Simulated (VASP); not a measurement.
Computed with PBEsol GGA, VASP's PBE PAW potentials (set 64) (plane waves; VASP).

A VASP calculation is set up with these files.

KPOINTS:
```
Automatic mesh
0
Gamma
4 6 6
0 0 0
```

**INCAR**
```
SYSTEM = Ge
PREC = Accurate
ENCUT = 500
EDIFF = 1E-6
NELM = 100
ALGO = Normal
LREAL = .FALSE.
LASPH = .TRUE.
ISMEAR = 0
SIGMA = 0.05
GGA = PS
LMAXMIX = 4
LWAVE = .FALSE.
LCHARG = .FALSE.
IBRION = 2
ISIF = 3
NSW = 30
EDIFFG = -0.01
LATTICE_CONSTRAINTS = .FALSE. .FALSE. .TRUE.
```

### POSCAR
```
Ge
1.0
  5.6076351798   0.0000000000   0.0000000000
  0.0000000000   4.0321531400   0.0000000000
  0.0000000000   0.0000000000   4.0321531400
Ge
4
direct
  0.0000000000   0.0000000000   0.0000000000
  0.2500000000   0.0000000000   0.5000000000
  0.5000000000   0.5000000000   0.5000000000
  0.7500000000   0.5000000000   0.0000000000
```

POTCAR, in this order: Ge_d (PBE.64 set). Program: vasp_std.

The resulting files:

File OUTCAR:
```
 ion  position               nearest neighbor table
   1  0.000  0.000  0.000-   2 2.46   4 2.46   2 2.46   4 2.46
   2  0.250  0.000  0.500-   1 2.46   3 2.46   1 2.46   3 2.46
   3  0.500  0.500  0.500-   2 2.46   4 2.46   4 2.46   2 2.46
   4  0.750  0.500  0.000-   1 2.46   3 2.46   3 2.46   1 2.46
  LATTYP: Found a simple tetragonal cell.
 ALAT       =     4.0321531400
 C/A-ratio  =     1.3907297132
 Subroutine PRICEL returns following result:
  LATTYP: Found a body centered tetragonal cell.
 ALAT       =     4.0321531400
 C/A-ratio  =     1.3907297132
 Subroutine GETGRP returns: Found 16 space group operations
The static configuration has the point symmetry D_2d.
 The point group associated with its full space group is D_4h.
The dynamic configuration has the point symmetry D_2d.
 Subroutine INISYM returns: Found 16 space group operations
 Subroutine IBZKPT returns following result:
 Found     30 irreducible k-points:

 Following reciprocal coordinates:
            Coordinates               Weight
  0.000000  0.000000  0.000000      1.000000
  0.250000  0.000000  0.000000      2.000000
  0.500000  0.000000  0.000000      1.000000
...
```

**OSZICAR**
```
       N       E                     dE             d eps       ncg     rms          rms(c)
DAV:   1     0.489483863159E+03    0.48948E+03   -0.28359E+04  2189   0.455E+03
DAV:   2     0.640879372077E+02   -0.42540E+03   -0.41817E+03  1980   0.839E+02
DAV:   3    -0.158879819103E+02   -0.79976E+02   -0.79406E+02  2231   0.216E+02
DAV:   4    -0.199288940594E+02   -0.40409E+01   -0.40311E+01  2260   0.584E+01
DAV:   5    -0.200138241391E+02   -0.84930E-01   -0.84912E-01  2293   0.931E+00    0.460E+00
DAV:   6    -0.198157809588E+02    0.19804E+00   -0.10364E-01  2465   0.311E+00    0.263E+00
DAV:   7    -0.197123784902E+02    0.10340E+00   -0.15088E-01  2115   0.301E+00    0.205E-01
DAV:   8    -0.197148286712E+02   -0.24502E-02   -0.18109E-02  2301   0.155E+00    0.974E-02
DAV:   9    -0.197152058489E+02   -0.37718E-03   -0.40001E-04  2385   0.130E-01    0.331E-02
DAV:  10    -0.197152555519E+02   -0.49703E-04   -0.89967E-05  2514   0.111E-01    0.753E-03
DAV:  11    -0.197152589494E+02   -0.33975E-05   -0.73378E-06  1905   0.219E-02    0.222E-03
DAV:  12    -0.197152590653E+02   -0.11592E-06   -0.66153E-07  1435   0.108E-02
   1 F= -.19715259E+02 E0= -.19715155E+02  d E =-.197153E+02
```

OUTCAR:
```
------------------------ aborting loop because EDIFF is reached ----------------------------------------
  FORCE on cell =-STRESS in cart. coord.  units (eV):
  Direction    XX          YY          ZZ          XY          YZ          ZX
  --------------------------------------------------------------------------------------
  Total        0.2903982     -0.0216932     -0.0216932     -0.0000000      0.0000000      0.0000000
  in kB        5.1032947     -0.3812237     -0.3812237     -0.0000000      0.0000000      0.0000000
  external PRESSURE =       1.4469491 kB  Pullay stress =       0.0000000 kB
  volume of cell :       91.17
      direct lattice vectors                 reciprocal lattice vectors
     5.607635180  0.000000000  0.000000000     0.178328291  0.000000000  0.000000000
     0.000000000  4.032153140  0.000000000     0.000000000  0.248006453  0.000000000
     0.000000000  0.000000000  4.032153140     0.000000000  0.000000000  0.248006453
 POSITION                                       TOTAL-FORCE (eV/Angst)
 -----------------------------------------------------------------------------------
      0.00000      0.00000      0.00000         0.000000     -0.000000      0.000000
      1.40191      0.00000      2.01608         0.000000      0.000000      0.000000
      2.80382      2.01608      2.01608         0.000000     -0.000000      0.000000
      4.20573      2.01608      0.00000         0.000000     -0.000000     -0.000000
 -----------------------------------------------------------------------------------
    total drift:                                0.000000      0.000000     -0.000000
  FREE ENERGIE OF THE ION-ELECTRON SYSTEM (eV)
  ---------------------------------------------------
  free  energy   TOTEN  =       -19.7152590653 eV

  energy  without entropy=      -19.7150511878  energy(sigma->0) =      -19.71515513

 reached required accuracy - stopping structural energy minimisation
```
(Selected blocks of OUTCAR.)

File OUTCAR:
```
 val. band max:        4.7572950594   @ k =   0.0000   0.0000   0.0000

 cond. band min:       4.8819218366   @ k =   0.0000   0.0000   0.0000


 Fermi energy:         4.8178886972

 k-point     1 :       0.0000    0.0000    0.0000
  band No.  band energies     occupation
      1     -19.9843      2.00000
      2     -19.9843      2.00000
      3     -19.9533      2.00000
      4     -19.9524      2.00000
      5     -19.9524      2.00000
      6     -19.9182      2.00000
      7     -19.9150      2.00000
      8     -19.8976      2.00000
      9     -19.8976      2.00000
     10     -19.7999      2.00000
     11     -19.7999      2.00000
     12     -19.7512      2.00000
     13     -19.7512      2.00000
     14     -19.7117      2.00000
     15     -19.7117      2.00000
     16     -19.7014      2.00000
     17     -19.7001      2.00000
     18     -19.6907      2.00000
     19     -19.6592      2.00000
     20     -19.6592      2.00000
     21      -7.9462      2.00000
     22      -4.0234      2.00000
     23      -4.0234      2.00000
     24       1.6576      2.00000
     25       1.6576      2.00000
     26       4.7287      1.98833
     27       4.7573      1.91344
     28       4.7573      1.91344
     29       4.8819      0.07012
     30       5.3843      0.00000
     31       5.3843      0.00000
     32       7.2735      0.00000
     33       7.3558      0.00000

 k-point     2 :       0.2500    0.0000    0.0000
  band No.  band energies     occupation
      1     -19.9801      2.00000
      2     -19.9801      2.00000
      3     -19.9595      2.00000
      4     -19.9577      2.00000
      5     -19.9577      2.00000
      6     -19.9360      2.00000
      7     -19.9061      2.00000
      8     -19.8960      2.00000
      9     -19.8464      2.00000
     10     -19.8432      2.00000
     11     -19.8011      2.00000
     12     -19.7575      2.00000
     13     -19.7391      2.00000
     14     -19.7102      2.00000
     15     -19.7034      2.00000
...
```

The compound is Ge in a tetragonally distorted diamond structure: the ratio of the long to the short cell edge is 1.391, where the cubic crystal has √2. The cell is periodic without vacuum and stands for a strained film: its first two lattice directions are held fixed and only the third may relax. The band edges are those of this distorted cell on a coarse k-mesh, not of unstrained Ge.
